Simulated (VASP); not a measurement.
OSZICAR of a VASP run on HCl:

### OSZICAR
```
       N       E                     dE             d eps       ncg     rms          rms(c)
DAV:   1    -0.610327999770E+01   -0.61033E+01   -0.13347E-05    24   0.256E-02    0.176E-02
DAV:   2    -0.610327957219E+01    0.42550E-06   -0.12689E-06    24   0.776E-03    0.652E-03
DAV:   3    -0.610327947483E+01    0.97358E-07   -0.50782E-07    24   0.463E-03    0.934E-04
DAV:   4    -0.610327945561E+01    0.19220E-07   -0.29053E-08    16   0.131E-03
   1 F= -.61032795E+01 E0= -.61032795E+01  d E =-.128925E-16
```

Which electronic solver shows in the log?

It is blocked Davidson (ALGO = Normal, or the opening steps of other solvers). The INCAR had ALGO = Normal.

Can the final energy be trusted as converged?

The calculation finished and met its thresholds. It stopped with EDIFF = 1E-6, NELM = 100 (PBE GGA, plane waves, VASP's PBE PAW potentials (set 64)).

The cell is a molecule in a box.
